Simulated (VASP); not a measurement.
**SnSe: band edges, masses and strain**

Wanted: where the band edges of SnSe lie, how heavy the carriers are and how strain moves the gap. The cell is generated by rule, not measured, and may not be a known phase.

Calculated with VASP 6.6.1; PBE; plane waves and PAW (Sn_d, Se), in the first sound run; inputs show where later runs differ.

The structure was built from a prototype and need not be the compound's stable phase.

## Step 1: Set-up

Symmetry: F-43m, No. 216, cubic system. The conventional cell has a = 6.051 Å, b = 6.051 Å, c = 6.051 Å, α = 90.00°, β = 90.00°, γ = 90.00°. Nearest to Sn lie 4 Se at 2.62 Å. Nearest to Se lie 4 Sn at 2.62 Å. Farther neighbours and most contacts between anions are not listed.

## Step 2: Relaxation of the atoms

The cell is kept as given; the atoms are relaxed first, so that no residual force shifts the band edges.

File INCAR:

```
SYSTEM = SnSe
PREC = Accurate
ENCUT = 400
EDIFF = 1E-06
NELM = 100
ISMEAR = 0
SIGMA = 0.02
LREAL = .FALSE.
ALGO = Normal
GGA = PE
NBANDS = 16
LORBIT = 11
LWAVE = .FALSE.
LCHARG = .FALSE.
KPAR = 4
IBRION = 2
NSW = 40
ISIF = 2
EDIFFG = -0.005
```

File POSCAR:

```
SnSe
1.0
    0.0000000000      3.0253200000      3.0253200000
    3.0253200000      0.0000000000      3.0253200000
    3.0253200000      3.0253200000      0.0000000000
Sn Se
1 1
Direct
    0.0000000000      0.0000000000      0.0000000000
    0.2500000000      0.2500000000      0.2500000000
```

File KPOINTS:

```
Automatic mesh
0
Gamma
8 8 8
0 0 0
```

The projector-augmented-wave data sets are Sn_d and Se (PBE family, release 64).

On the command line:

```console
$ mpirun -np 4 vasp_std
```

What it wrote:

```text
[banner, memory and clock lines left out]
running    4 mpi-ranks, on    1 nodes
 distrk:  each k-point on    1 cores,    4 groups
 distr:  one band on    1 cores,    1 groups

 POSCAR found type information on POSCAR SnSe
 POSCAR found :  2 types and       2 ions
 LDA part: xc-table for (Slater+PW92), standard interpolation
 POSCAR, INCAR and KPOINTS ok, starting setup
 FFT: planning ... GRIDC
 FFT: planning ... GRID_SOFT
 FFT: planning ... GRID
 WAVECAR not read
 entering main loop
       N       E                     dE             d eps       ncg     rms          rms(c)
DAV:   1     0.125593405496E+03    0.12559E+03   -0.86132E+03   952   0.130E+03
DAV:   2     0.397657043070E+01   -0.12162E+03   -0.11876E+03  1032   0.334E+02
DAV:   3    -0.663044158983E+01   -0.10607E+02   -0.10560E+02  1200   0.909E+01
DAV:   4    -0.688682597885E+01   -0.25638E+00   -0.25634E+00  1136   0.160E+01
DAV:   5    -0.689514209436E+01   -0.83161E-02   -0.83161E-02  1376   0.254E+00    0.618E+00
DAV:   6    -0.672337399342E+01    0.17177E+00   -0.36563E-01  1392   0.342E+00    0.393E+00
DAV:   7    -0.671184277601E+01    0.11531E-01   -0.74185E-02  1152   0.130E+00    0.132E+00
DAV:   8    -0.671078248055E+01    0.10603E-02   -0.47398E-03  1152   0.635E-01    0.200E-01
DAV:   9    -0.671086998611E+01   -0.87506E-04   -0.45264E-04  1200   0.187E-01    0.954E-02
DAV:  10    -0.671087694021E+01   -0.69541E-05   -0.46056E-05  1256   0.631E-02    0.265E-02
DAV:  11    -0.671088617136E+01   -0.92312E-05   -0.12650E-05  1192   0.324E-02    0.181E-02
DAV:  12    -0.671088590216E+01    0.26920E-06   -0.15462E-06   992   0.112E-02
   1 F= -.67108859E+01 E0= -.67100579E+01  d E =-.671089E+01
 curvature:   0.00 expect dE= 0.000E+00 dE for cont linesearch  0.000E+00
 trial: gam= 0.00000 g(F)=  0.316E-46 g(S)=  0.000E+00 ort = 0.000E+00 (trialstep = 0.100E+01)
 search vector abs. value=  0.100E-09
 reached required accuracy - stopping structural energy minimisation
```

Elapsed: 5.6 s, on 4 MPI ranks of Intel Xeon Platinum 8375C at 2.90GHz (Ice Lake), shared host; peak memory 0.6 GiB; 20 s of CPU time.

Lines that name or quote the potential files are left out of all logs, and their timing lines are given in words.

Parts of OUTCAR (step 2):

```text
ion  position               nearest neighbor table
   1  0.000  0.000  0.000-   2 2.62   2 2.62   2 2.62   2 2.62
   2  0.250  0.250  0.250-   1 2.62   1 2.62   1 2.62   1 2.62

  LATTYP: Found a face centered cubic cell.
 ALAT       =     6.0506400000

 Subroutine GETGRP returns: Found 24 space group operations
 (whereof 24 operations were pure point group operations)

The static configuration has the point symmetry T_d .

 Found     29 irreducible k-points:

   k-points           NKPTS =     29   k-points in BZ     NKDIM =     29   number of bands    NBANDS=     16

   dimension x,y,z NGX =    28 NGY =   28 NGZ =   28
   dimension x,y,z NGXF=    56 NGYF=   56 NGZF=   56

   ENCUT  =  400.0 eV  29.40 Ry    5.42 a.u.   6.98  6.98  6.98*2*pi/ulx,y,z

   NELECT =      20.0000    total number of electrons

 k-points in reciprocal lattice and weights: Automatic mesh
   0.00000000  0.00000000  0.00000000       0.002
   0.12500000  0.00000000  0.00000000       0.016
   0.25000000  0.00000000  0.00000000       0.016
   0.37500000  0.00000000  0.00000000       0.016
   0.50000000  0.00000000  0.00000000       0.008
   0.12500000  0.12500000  0.00000000       0.012
   0.25000000  0.12500000  0.00000000       0.047
   0.37500000  0.12500000  0.00000000       0.047
   0.50000000  0.12500000  0.00000000       0.047
[...]
-0.37500000  0.50000000  0.12500000       0.023
  -0.25000000  0.50000000  0.25000000       0.012

 average (electrostatic) potential at core
       1-101.4904       2 -53.2652

 E-fermi :   6.0746

 k-point     1 :       0.0000    0.0000    0.0000
  band No.  band energies     occupation
    ...
      6      -9.3405      2.00000
      7       1.6654      2.00000
      8       2.8119      2.00000
      9       2.8119      2.00000
     10       2.8119      2.00000
     11       7.3825      0.00000
     12       7.3825      0.00000
     13       7.3825      0.00000
     14      11.2787      0.00000
     15      13.6287      0.00000
    ...

 k-point     2 :       0.1250    0.0000    0.0000
  band No.  band energies     occupation
    ...
      6      -9.2255      2.00000
      7       0.5430      2.00000
      8       2.6713      2.00000
      9       2.6713      2.00000
     10       3.5693      2.00000
     11       7.4247      0.00000
     12       7.6159      0.00000
     13       7.6159      0.00000
     14      12.0603      0.00000
     15      12.9357      0.00000
    ...

 k-point     3 :       0.2500    0.0000    0.0000
  band No.  band energies     occupation
    ...
      6      -8.9165      2.00000
      7      -0.9508      2.00000
      8       2.3794      2.00000
      9       2.3794      2.00000
     10       3.9222      2.00000
     11       8.0370      0.00000
     12       8.0370      0.00000
     13       8.2138      0.00000
     14      12.5594      0.00000
     15      12.6668      0.00000
    ...

  Total        6.5296260      6.5296260      6.5296260     -0.0000000      0.0000000      0.0000000
  in kB      188.9099958    188.9099958    188.9099958     -0.0000000      0.0000000      0.0000000
  external PRESSURE =     188.9099958 kB  Pullay stress =       0.0000000 kB

  energy-cutoff  :      400.00
  volume of cell :       55.38
      direct lattice vectors                 reciprocal lattice vectors
     0.000000000  3.025320000  3.025320000    -0.165271773  0.165271773  0.165271773
     3.025320000  0.000000000  3.025320000     0.165271773 -0.165271773  0.165271773
     3.025320000  3.025320000  0.000000000     0.165271773  0.165271773 -0.165271773

 POSITION                                       TOTAL-FORCE (eV/Angst)
 -----------------------------------------------------------------------------------
      0.00000      0.00000      0.00000        -0.000000     -0.000000     -0.000000
      1.51266      1.51266      1.51266         0.000000      0.000000      0.000000
 -----------------------------------------------------------------------------------
    total drift:                               -0.000000     -0.000000     -0.000000

  FREE ENERGIE OF THE ION-ELECTRON SYSTEM (eV)
  ---------------------------------------------------
  free  energy   TOTEN  =        -6.7108859022 eV

  energy  without entropy=       -6.7092299025  energy(sigma->0) =       -6.71005790

 reached required accuracy - stopping structural energy minimisation

 total charge
# of ion       s       p       d       tot
------------------------------------------
    1        1.372   0.923  10.034  12.328
    2        1.517   2.357   0.054   3.927
--------------------------------------------------
tot          2.888   3.280  10.088  16.256

[... 3 further parts left out ...]
```

CONTCAR:

```
SnSe
   1.00000000000000
     0.0000000000000000    3.0253199999999998    3.0253199999999998
     3.0253199999999998    0.0000000000000000    3.0253199999999998
     3.0253199999999998    3.0253199999999998    0.0000000000000000
  Sn              Se
     1     1
Direct
     0.0000000000000000    0.0000000000000000    0.0000000000000000
     0.2500000000000000    0.2500000000000000    0.2500000000000000
```

The k-mesh is coarse for a metal. The run keeps the 24 symmetry operations of its start, so it cannot find a distortion of lower symmetry.

The forces vanish from the start, and no atom moves.

Numbers from this step:

```yaml
scf_cycles: 12
electrons: 20
bands: 16
irreducible_k_points: 29
symmetry_operations: 24
free_energy_toten: -6.711 eV
energy_at_zero_smearing: -6.710 eV
fermi_energy: 6.075 eV
pressure: 18.89 GPa
metallic: yes
```

## Step 3: Bands on a dense mesh

A dense even mesh and a path are solved together, since either alone can miss a band edge.

INCAR: that of step 2 with these lines changed.

```diff
@@ -10,3 +10,3 @@
 GGA = PE
-NBANDS = 16
+NBANDS = 22
 LORBIT = 11
@@ -15,5 +15,2 @@
 KPAR = 4
-IBRION = 2
-NSW = 40
 ISIF = 2
-EDIFFG = -0.005
```

POSCAR is that of step 2.

File KPOINTS:

```
Automatic mesh
0
Gamma
12 12 12
0 0 0
```

File KPOINTS_OPT:

```
Line mode
24
Line-mode
Reciprocal
  0.00000000   0.00000000   0.00000000 GAMMA
  0.50000000   0.00000000   0.50000000 X

  0.50000000   0.00000000   0.50000000 X
  0.50000000   0.25000000   0.75000000 W

  0.50000000   0.25000000   0.75000000 W
  0.37500000   0.37500000   0.75000000 K

  0.37500000   0.37500000   0.75000000 K
  0.00000000   0.00000000   0.00000000 GAMMA

  0.00000000   0.00000000   0.00000000 GAMMA
  0.50000000   0.50000000   0.50000000 L

  0.50000000   0.50000000   0.50000000 L
  0.62500000   0.25000000   0.62500000 U

  0.62500000   0.25000000   0.62500000 U
  0.50000000   0.25000000   0.75000000 W

  0.50000000   0.25000000   0.75000000 W
  0.50000000   0.50000000   0.50000000 L

  0.50000000   0.50000000   0.50000000 L
  0.37500000   0.37500000   0.75000000 K

  0.62500000   0.25000000   0.62500000 U
  0.50000000   0.00000000   0.50000000 X
```

On the command line:

```console
$ mpirun -np 4 vasp_std
```

What it wrote:

```text
[... set-up lines as in an earlier step ...]
 entering main loop
       N       E                     dE             d eps       ncg     rms          rms(c)
DAV:   1     0.148674106158E+03    0.14867E+03   -0.78313E+03  3484   0.946E+02
DAV:   2     0.945311054978E+01   -0.13922E+03   -0.13227E+03  3438   0.318E+02
DAV:   3    -0.645776481566E+01   -0.15911E+02   -0.15790E+02  3822   0.821E+01
DAV:   4    -0.690921072628E+01   -0.45145E+00   -0.45124E+00  3792   0.149E+01
DAV:   5    -0.692046958625E+01   -0.11259E-01   -0.11258E-01  4136   0.234E+00    0.629E+00
DAV:   6    -0.676802198660E+01    0.15245E+00   -0.24800E-01  4908   0.242E+00    0.396E+00
DAV:   7    -0.675659724313E+01    0.11425E-01   -0.61101E-02  3770   0.948E-01    0.126E+00
DAV:   8    -0.675553725348E+01    0.10600E-02   -0.46983E-03  4138   0.467E-01    0.207E-01
DAV:   9    -0.675560530251E+01   -0.68049E-04   -0.43144E-04  3880   0.137E-01    0.828E-02
DAV:  10    -0.675560587227E+01   -0.56976E-06   -0.34546E-05  4372   0.478E-02    0.188E-02
DAV:  11    -0.675561119266E+01   -0.53204E-05   -0.83389E-06  3770   0.191E-02    0.903E-03
DAV:  12    -0.675561124107E+01   -0.48408E-07   -0.85231E-07  3224   0.864E-03
   1 F= -.67556112E+01 E0= -.67554416E+01  d E =-.339217E-03
 Start KPOINTS_OPT (optional k-point list driver)
k-point batch [1-72\240]
       N       E                     dE             ncg
DAV:   1    -0.107199782789E+04   -0.37848E+05     3416
DAV:   2    -0.107395103158E+05   -0.96675E+04     3338
DAV:   3    -0.118342013615E+05   -0.10947E+04     3814
DAV:   4    -0.118655975018E+05   -0.31396E+02     3808
DAV:   5    -0.118663715205E+05   -0.77402E+00     4174
DAV:   6    -0.118663992171E+05   -0.27697E-01     4166
DAV:   7    -0.118664001118E+05   -0.89470E-03     4514
DAV:   8    -0.118664001244E+05   -0.12685E-04     3122
DAV:   9    -0.118664001249E+05   -0.50303E-06     2710
[...]
k-point batch [217-240\240]
       N       E                     dE             ncg
DAV:   1     0.260698013396E+05   -0.14696E+05     1166
DAV:   2     0.227690664717E+05   -0.33007E+04     1142
DAV:   3     0.223847341155E+05   -0.38433E+03     1228
DAV:   4     0.223734587053E+05   -0.11275E+02     1322
DAV:   5     0.223731937153E+05   -0.26499E+00     1384
DAV:   6     0.223731851831E+05   -0.85322E-02     1422
DAV:   7     0.223731848099E+05   -0.37326E-03     1522
DAV:   8     0.223731848061E+05   -0.37385E-05     1072
DAV:   9     0.223731848060E+05   -0.12847E-06      888
```

The job ended after 35 s (4 MPI ranks; peak memory 0.86 GiB).

OUTCAR, selected parts (step 3):

```text
The static configuration has the point symmetry T_d .

 Found     72 irreducible k-points:

   k-points           NKPTS =     72   k-points in BZ     NKDIM =     72   number of bands    NBANDS=     22

   NELECT =      20.0000    total number of electrons

 E-fermi :   6.0613

 k-point     1 :       0.0000    0.0000    0.0000
  band No.  band energies     occupation
    ...
      6      -9.3775      2.00000
      7       1.6461      2.00000
      8       2.7768      2.00000
      9       2.7768      2.00000
     10       2.7768      2.00000
     11       7.3727      0.00000
     12       7.3727      0.00000
     13       7.3727      0.00000
     14      11.2677      0.00000
     15      13.6142      0.00000
    ...

 k-point     2 :       0.0833    0.0000    0.0000
  band No.  band energies     occupation
    ...
      6      -9.3258      2.00000
      7       1.0148      2.00000
      8       2.7112      2.00000
      9       2.7112      2.00000
     10       3.2535      2.00000
     11       7.3614      0.00000
     12       7.4829      0.00000
     13       7.4829      0.00000
     14      11.6556      0.00000
     15      13.1871      0.00000
    ...

  Total        6.3018527      6.3018527      6.3018527     -0.0000000      0.0000000      0.0000000
  in kB      182.3202374    182.3202374    182.3202374     -0.0000000      0.0000000      0.0000000
  external PRESSURE =     182.3202374 kB  Pullay stress =       0.0000000 kB

 POSITION                                       TOTAL-FORCE (eV/Angst)
 -----------------------------------------------------------------------------------
      0.00000      0.00000      0.00000         0.000000      0.000000      0.000000
      1.51266      1.51266      1.51266        -0.000000     -0.000000     -0.000000
 -----------------------------------------------------------------------------------
    total drift:                               -0.000000     -0.000000     -0.000000

  FREE ENERGIE OF THE ION-ELECTRON SYSTEM (eV)
  ---------------------------------------------------
  free  energy   TOTEN  =        -6.7556112411 eV

  energy  without entropy=       -6.7552720239  energy(sigma->0) =       -6.75544163

 total charge
# of ion       s       p       d       tot
------------------------------------------
    1        1.358   0.935  10.034  12.326
    2        1.521   2.345   0.054   3.920
--------------------------------------------------
tot          2.879   3.279  10.088  16.246

[... 6 parts as in an earlier step ...]

[... 6 further parts left out ...]
```

This step gave:

```yaml
bands: 22
irreducible_k_points: 72
free_energy_toten: -6.756 eV
energy_at_zero_smearing: -6.755 eV
fermi_energy: 6.061 eV
pressure: 18.23 GPa
```

Electronic bands along the path, in eV, zero at the Fermi level; # counts the bands kept:

```
          point     #1     #2     #3     #4     #5    #6    #7    #8
              Γ  -4.41  -3.28  -3.28  -3.28   1.31  1.31  1.31  5.21
0.48 of the way  -7.09  -4.30  -4.30  -0.85  -0.04  3.17  3.17  4.63
              X  -8.89  -5.10  -5.10  -0.78  -0.73  5.85  5.85  6.12
0.48 of the way  -8.85  -5.33  -5.28  -0.15  -0.04  4.43  4.95  6.34
              W  -8.80  -5.58  -5.46   0.68   1.79  2.10  3.94  6.43
0.48 of the way  -8.79  -5.73  -5.12   0.07   1.33  3.12  4.31  5.92
              K  -8.79  -5.81  -4.80  -0.58   1.28  4.31  4.49  5.11
0.48 of the way  -7.56  -4.91  -3.78  -1.11   1.75  2.19  2.55  5.82
              Γ  -4.41  -3.28  -3.28  -3.28   1.31  1.31  1.31  5.21
0.52 of the way  -7.15  -3.74  -3.74  -2.16   1.99  1.99  2.24  6.46
              L  -8.65  -4.05  -4.05  -2.33   2.18  2.18  4.21  6.58
0.48 of the way  -8.63  -5.26  -4.34  -0.97   1.80  2.95  3.80  6.37
              U  -8.79  -5.81  -4.80  -0.58   1.28  4.31  4.49  5.11
0.48 of the way  -8.79  -5.74  -5.08  -0.02   1.32  3.23  4.36  5.84
              W  -8.80  -5.58  -5.46   0.68   1.79  2.10  3.94  6.43
0.48 of the way  -8.65  -5.50  -4.58  -0.47   1.68  2.89  4.12  5.67
              L  -8.65  -4.05  -4.05  -2.33   2.18  2.18  4.21  6.58
0.48 of the way  -8.63  -5.26  -4.34  -0.97   1.80  2.95  3.80  6.37
              K  -8.79  -5.81  -4.80  -0.58   1.28  4.31  4.49  5.11
      jump to U  -8.79  -5.81  -4.80  -0.58   1.28  4.31  4.49  5.11
0.52 of the way  -8.87  -5.38  -5.03  -0.70  -0.14  5.19  5.43  5.95
              X  -8.89  -5.10  -5.10  -0.78  -0.73  5.85  5.85  6.12
```

Of the projections kept (Sn, Se), the largest for each band there; the rest of the weight can lie on other orbitals:

```
point       #1       #2       #3       #4       #5       #6       #7       #8
    Γ  Sn 0.66  Se 0.80  Se 0.80  Se 0.80  Sn 0.83  Sn 0.83  Sn 0.83  Sn 0.95
    X  Sn 0.76  Se 0.66  Se 0.66  Sn 0.76  Sn 0.51  Sn 0.58  Sn 0.58  Se 0.82
    W  Sn 0.77  Se 0.67  Se 0.62  Se 0.63  Se 0.65  Sn 0.80  Sn 0.76  Se 0.56
    K  Sn 0.76  Se 0.63  Se 0.68  Sn 0.58  Se 0.57  Sn 0.68  Sn 0.60  Se 0.67
    Γ  Sn 0.66  Se 0.80  Se 0.80  Se 0.80  Sn 0.83  Sn 0.83  Sn 0.83  Sn 0.95
    L  Sn 0.68  Se 0.72  Se 0.72  Sn 0.64  Sn 0.72  Sn 0.73  Se 0.72  Se 0.51
```

The electronic bands as a text plot (rows in eV, shown from -8.0 to 6.6 only):

```
    6.3 | *      ******    **  **   ******  *    **   *    *    *
    5.7 | **    ***    *     **  * *         *  *  * *      * ***
    5.0 |*  * **   *    ***       *           **    *        ***
    4.4 |    **     *  ***               **    **  **  ***   **
    3.8 |           *** ***             *  ****  **  **   ****
    3.2 |    *         *   *           *    **  *          *
    2.6 |   *        *     ****            *     *  ****  *
    2.0 |  *          *   ** ****    *********    **  *******
    1.4 |**          *****    ********        ****  **       *
    0.8 | **        ***                           *           *
    0.2 |   *       *  *                         * **
   -0.4 |    *******    ****                 ****    *      *****
   -1.0 |   ** ***          **              *         *    *    *
   -1.6 |  *                  *            *           *  *
   -2.2 | *                    **   *******             **
   -2.8 |                        * *
   -3.4 |**                   *********
   -4.1 |  **              *** *       ******         *****
   -4.7 |*   ***        ***  **  ***       * ***    ** *  *****
   -5.3 | *     ********    *               *   **** **    *   **
   -5.9 |  *          ******    *   *        ********       ***
   -6.5 |   *                  *     *
   -7.1 |    *                *       *
   -7.7 |                    *         *
         Γ       X    W  K        Γ      L     U  W     L   K|U X
```

At 18.2 GPa the cell is away from the equilibrium volume of this level: left free, it would expand.

(Part 1 of 3 ends here.)

[Lines on the potential files, build, host, timing and source positions are cut from VASP's logs without a mark.]

[Logs are printed without paths, hosts, clocks, repeated set-up lines and the standing remarks that a program may print on its own settings, such as how far it seeks lower states.]

[Hosts, paths, dates, database ids (printed as entryN), source tags and the programs' standing remarks are cut or masked in the printed files.]

[In band tables of VASP the shares of atoms and orbitals are scaled to a sum of 1 inside the atoms' spheres.]
